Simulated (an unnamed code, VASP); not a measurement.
# SnS2 (1T-SnS2 3 layers, AA): VASP beside the unnamed code, part 2 of 2

One calculation is typed for both programs; each brings its own data sets. How far apart do they land? The structure shown is the end of the unnamed-code relaxation below.

VASP 6.6.1 and the unnamed code.

So far: The starting structure; the unnamed code: relaxation, PBE with D3(BJ).

**3. VASP: single point, PBE with D3(BJ)**

Level of this step: PBE with D3(BJ); plane waves and PAW (S, Sn_d) (VASP).

The same cell, functional, mesh and smearing now go to VASP, with its own data sets.

Lines of VASP's logs that name or quote its potential files are left out.

INCAR

```
SYSTEM = SnS2
PREC = Accurate
ENCUT = 400
EDIFF = 1E-06
NELM = 120
ISMEAR = -1
SIGMA = 0.05
LREAL = .FALSE.
ALGO = Normal
GGA = PE
IVDW = 12
NBANDS = 48
LORBIT = 11
LWAVE = .FALSE.
LCHARG = .FALSE.
ISIF = 2
LDIPOL = .TRUE.
IDIPOL = 3
DIPOL = 0.5 0.5 0.5
LVHAR = .TRUE.
LASPH = .TRUE.
GGA_COMPAT = .FALSE.
EFERMI = MIDGAP
NELMDL = -8
KPAR = 2
```

POSCAR

```
SnS2
1.0
    3.6679596509      0.0000000000      0.0000000000
   -1.8339798255      3.1765462378      0.0000000000
    0.0000000000      0.0000000000     53.8455005300
S Sn
6 3
Direct
    0.6666666667      0.3333333333      0.3645002895
    0.3333333333      0.6666666667      0.4195150068
    0.6666666667      0.3333333333      0.4725305204
    0.3333333333      0.6666666667      0.5274694796
    0.6666666667      0.3333333333      0.5804849932
    0.3333333333      0.6666666667      0.6354997105
    0.0000000000      0.0000000000      0.3920299979
    0.0000000000      0.0000000000      0.5000000000
    0.0000000000      0.0000000000      0.6079700021
```

KPOINTS

```
Automatic mesh
0
Gamma
12 12 1
0 0 0
```

Potentials, in the order of the species: S and Sn_d (PBE family, release 64).

Launch:

```console
$ mpirun -np 2 vasp_std
```

Numbers of over 12 decimals in the logs are rounded to 6 here.

Log:

```text
[banner, memory and clock lines left out]
running    2 mpi-ranks, on    1 nodes
 distrk:  each k-point on    1 cores,    2 groups
 distr:  one band on    1 cores,    1 groups

 POSCAR found type information on POSCAR S Sn
 POSCAR found :  2 types and       9 ions
 LDA part: xc-table for (Slater+PW92), standard interpolation
|                                                                             |
|           W    W    AA    RRRRR   N    N  II  N    N   GGGG   !!!           |
|           W    W   A  A   R    R  NN   N  II  NN   N  G    G  !!!           |
|           W    W  A    A  R    R  N N  N  II  N N  N  G       !!!           |
|           W WW W  AAAAAA  RRRRR   N  N N  II  N  N N  G  GGG   !            |
|           WW  WW  A    A  R   R   N   NN  II  N   NN  G    G                |
|           W    W  A    A  R    R  N    N  II  N    N   GGGG   !!!           |
|                                                                             |
|     One of the lattice vectors is very long (>50 A), but AMIN is rather     |
|     large. This can spoil convergence since charge sloshing might occur     |
|     along the long lattice vector. If problems with convergence are         |
|     observed, try to decrease AMIN to a smaller value (e.g. 0.01).          |
|     Note: This warning only applies if the self-consistency cycle is        |
|     used.                                                                   |
|                                                                             |

 POSCAR, INCAR and KPOINTS ok, starting setup
 FFT: planning ... GRIDC
 FFT: planning ... GRID_SOFT
 FFT: planning ... GRID
 WAVECAR not read
 entering main loop
       N       E                     dE             d eps       ncg     rms          rms(c)
DAV:   1     0.640993990732E+03    0.64099E+03   -0.29953E+04  2168   0.117E+03
DAV:   2     0.480821581654E+02   -0.59291E+03   -0.57910E+03  2328   0.293E+02
DAV:   3    -0.368508401736E+02   -0.84933E+02   -0.84292E+02  2168   0.137E+02
DAV:   4    -0.408940358418E+02   -0.40432E+01   -0.40227E+01  2408   0.337E+01
DAV:   5    -0.410284897754E+02   -0.13445E+00   -0.13438E+00  2680   0.551E+00
DAV:   6    -0.410316828339E+02   -0.31931E-02   -0.31927E-02  2680   0.788E-01
DAV:   7    -0.410318034234E+02   -0.12059E-03   -0.12058E-03  2792   0.138E-01
DAV:   8    -0.410318052704E+02   -0.18470E-05   -0.18464E-05  2616   0.191E-02    0.148E+01
DAV:   9    -0.395780745165E+02    0.14537E+01   -0.30192E+00  2512   0.132E+01    0.106E+01
DAV:  10    -0.395713709673E+02    0.67035E-02   -0.16350E+00  2384   0.569E+00    0.161E+00
DAV:  11    -0.395102297639E+02    0.61141E-01   -0.30814E-01  2448   0.378E+00    0.137E+00
DAV:  12    -0.395126419204E+02   -0.24122E-02   -0.21887E-02  2232   0.602E-01    0.356E-01
DAV:  13    -0.395125184468E+02    0.12347E-03   -0.28290E-03  2592   0.417E-01    0.284E-01
DAV:  14    -0.395127180218E+02   -0.19957E-03   -0.69288E-04  2160   0.118E-01    0.757E-02
[...]
DAV:  19    -0.395128696195E+02   -0.47422E-04   -0.29341E-06  1680   0.563E-03    0.401E-03
DAV:  20    -0.395128886165E+02   -0.18997E-04   -0.63824E-07  1480   0.264E-03    0.282E-03
DAV:  21    -0.395129088121E+02   -0.20196E-04   -0.81711E-07  1528   0.243E-03    0.272E-03
DAV:  22    -0.395129174825E+02   -0.86704E-05   -0.35844E-07  1456   0.220E-03    0.171E-03
DAV:  23    -0.395129186118E+02   -0.11293E-05   -0.53039E-08  1368   0.102E-03    0.128E-03
DAV:  24    -0.395129230785E+02   -0.44667E-05   -0.74971E-08  1400   0.762E-04    0.465E-04
DAV:  25    -0.395129247810E+02   -0.17025E-05   -0.46274E-08  1400   0.738E-04    0.295E-04
DAV:  26    -0.395129253372E+02   -0.55624E-06   -0.11734E-08  1368   0.650E-04
   1 F= -.42160832E+02 E0= -.42160832E+02  d E =-.126353E-06
```

Hardware: 2 MPI ranks of Intel Xeon Platinum 8488C (Sapphire Rapids), shared host.

OUTCAR, selected parts (step 3):

```text
ion  position               nearest neighbor table
   1  0.667  0.333  0.365-   7 2.58   7 2.58   7 2.58
   2  0.333  0.667  0.420-   7 2.58   7 2.58   7 2.58
   3  0.667  0.333  0.473-   8 2.58   8 2.58   8 2.58
   4  0.333  0.667  0.527-   8 2.58   8 2.58   8 2.58
   5  0.667  0.333  0.580-   9 2.58   9 2.58   9 2.58
   6  0.333  0.667  0.635-   9 2.58   9 2.58   9 2.58
   7  0.000  0.000  0.392-   2 2.58   2 2.58   2 2.58   1 2.58   1 2.58   1 2.58
   8  0.000  0.000  0.500-   3 2.58   4 2.58   3 2.58   4 2.58   3 2.58   4 2.58
   9  0.000  0.000  0.608-   5 2.58   5 2.58   5 2.58   6 2.58   6 2.58   6 2.58

  LATTYP: Found a hexagonal cell.
 ALAT       =     3.6679596509
 C/A-ratio  =    14.6799598836

 Subroutine GETGRP returns: Found 12 space group operations
 (whereof 12 operations were pure point group operations)

The static configuration has the point symmetry D_3d.

 Found     19 irreducible k-points:

   k-points           NKPTS =     19   k-points in BZ     NKDIM =     19   number of bands    NBANDS=     48

   dimension x,y,z NGX =    24 NGY =   24 NGZ =  360
   dimension x,y,z NGXF=    48 NGYF=   48 NGZF=  720

   ENCUT  =  400.0 eV  29.40 Ry    5.42 a.u.   5.98  5.98 87.81*2*pi/ulx,y,z

   NELECT =      78.0000    total number of electrons

 k-points in reciprocal lattice and weights: Automatic mesh
   0.00000000  0.00000000  0.00000000       0.007
   0.08333333  0.00000000  0.00000000       0.042
   0.16666667  0.00000000  0.00000000       0.042
   0.25000000  0.00000000  0.00000000       0.042
   0.33333333  0.00000000  0.00000000       0.042
   0.41666667 -0.00000000  0.00000000       0.042
   0.50000000  0.00000000  0.00000000       0.021
   0.08333333  0.08333333  0.00000000       0.042
   0.16666667  0.08333333  0.00000000       0.083
[...]
0.33333333  0.25000000  0.00000000       0.083
   0.33333333  0.33333333  0.00000000       0.014

 dipolmoment           0.000000      0.000000      0.000000 electrons x Angstroem

 average (electrostatic) potential at core
       1 -93.3642       2 -93.3968       3 -93.4027       4 -93.4027       5 -93.3968
       6 -93.3642       7-109.4368       8-109.4419       9-109.4368

 E-fermi :  -2.2306

 k-point     1 :       0.0000    0.0000    0.0000
  band No.  band energies     occupation
    ...
     35      -3.2041      2.00000
     36      -3.2012      2.00000
     37      -3.2012      2.00000
     38      -3.1618      2.00000
     39      -3.1617      2.00000
     40      -0.9403      0.00000
     41      -0.4924      0.00000
     42      -0.0467      0.00000
     43       0.7167      0.00000
     44       0.7572      0.00000
    ...

 k-point     2 :       0.0833    0.0000    0.0000
  band No.  band energies     occupation
    ...
     35      -3.4277      2.00000
     36      -3.2175      2.00000
     37      -3.1336      2.00000
     38      -3.1061      2.00000
     39      -3.0849      2.00000
     40      -0.5379      0.00000
     41      -0.2618      0.00000
     42       0.0024      0.00000
     43       1.1056      0.00000
     44       1.1501      0.00000
    ...

 k-point     3 :       0.1667    0.0000    0.0000
  band No.  band energies     occupation
    ...
     35      -3.5686      2.00000
     36      -3.2240      2.00000
     37      -3.1161      2.00000
     38      -3.0817      2.00000
     39      -3.0435      2.00000
     40      -0.2946      0.00000
     41      -0.1523      0.00000
     42      -0.0153      0.00000
     43       1.5267      0.00000
     44       1.6651      0.00000
    ...

 Edisp (eV)   -2.64791

  Total      -0.18126    -0.18126    -0.12020     0.00000     0.00000     0.00000
  in kB      -0.46288    -0.46288    -0.30697     0.00000     0.00000     0.00000
  external pressure =       -0.41 kB  Pullay stress =        0.00 kB

  energy-cutoff  :      400.00
  volume of cell :      627.38
      direct lattice vectors                 reciprocal lattice vectors
     3.667959651  0.000000000  0.000000000     0.272631134  0.157403659  0.000000000
    -1.833979825  3.176546238  0.000000000     0.000000000  0.314807317  0.000000000
     0.000000000  0.000000000 53.845500530     0.000000000  0.000000000  0.018571654

 POSITION                                       TOTAL-FORCE (eV/Angst)
 -----------------------------------------------------------------------------------
      1.83398      1.05885     19.62670         0.000000     -0.000000      0.005147
     -0.00000      2.11770     22.58900         0.000000      0.000000     -0.006249
      1.83398      1.05885     25.44364         0.000000      0.000000      0.006434
     -0.00000      2.11770     28.40186        -0.000000      0.000000     -0.006434
      1.83398      1.05885     31.25651        -0.000000      0.000000      0.006249
     -0.00000      2.11770     34.21880        -0.000000      0.000000     -0.005147
      0.00000      0.00000     21.10905        -0.000000     -0.000000      0.000387
      0.00000      0.00000     26.92275         0.000000      0.000000      0.000000
      0.00000      0.00000     32.73645         0.000000      0.000000     -0.000387
 -----------------------------------------------------------------------------------
    total drift:                                0.000000      0.000000      0.000000

  FREE ENERGIE OF THE ION-ELECTRON SYSTEM (eV)
  ---------------------------------------------------
  free  energy   TOTEN  =       -42.1608324077 eV

  energy  without entropy=      -42.1608322813  energy(sigma->0) =      -42.16083234

 vacuum level on the upper side and lower side of the slab         3.668         3.668

 total charge
# of ion       s       p       d       tot
------------------------------------------
    1        1.364   2.333   0.000   3.697
    2        1.367   2.331   0.000   3.698
    3        1.367   2.331   0.000   3.698
    4        1.367   2.331   0.000   3.698
    5        1.367   2.331   0.000   3.698
    6        1.364   2.333   0.000   3.697
    7        1.021   1.028  10.138  12.186
    8        1.023   1.030  10.138  12.191
    9        1.021   1.028  10.138  12.186
--------------------------------------------------
tot         11.260  17.075  30.414  58.749

[... 3 further parts left out ...]
```

The gap is read on the k-mesh alone, so it is an upper bound where the band edges lie off the mesh.

**4. Comparison**

Known differences besides the potentials themselves: the unnamed code cuts the interaction across the vacuum, VASP repeats the sheet with a dipole correction (LDIPOL); the cutoff is 420 eV in the unnamed code and 400 eV in VASP. Total energies have different zeros and are not compared.

The two programs side by side:

```
              quantity  unnamed  VASP  difference
gap on the k mesh (eV)   1.484  1.490      -0.007
```

The largest component of a force difference here is 6 meV/Å. A gap on the mesh is an upper bound, since the band edges may lie between its points. Where the cell holds vacuum, a pressure given here is an average over it and none of the material.

**5. What came out**

```json
{"difference in gap on the k mesh (single point, PBE with D3(BJ))": "-0.0066 eV"}
```

What this shows: The difference in gap on the k mesh is -0.0066 eV (single point, PBE with D3(BJ)), within the 0.08 eV picked in this series as the mark of a large difference. How closely two codes agree says nothing of how well the functional describes the real material.

[Lines on the potential files, build, host, timing and source positions are cut from VASP's logs without a mark.]

[Logs are printed without paths, hosts, clocks, repeated set-up lines and the standing remarks that a program may print on its own settings, such as how far it seeks lower states.]

[Hosts, paths, dates, database ids (printed as entryN), source tags and the programs' standing remarks are cut or masked in the printed files.]

[VASP runs that did not converge can be left out without a line of their own.]
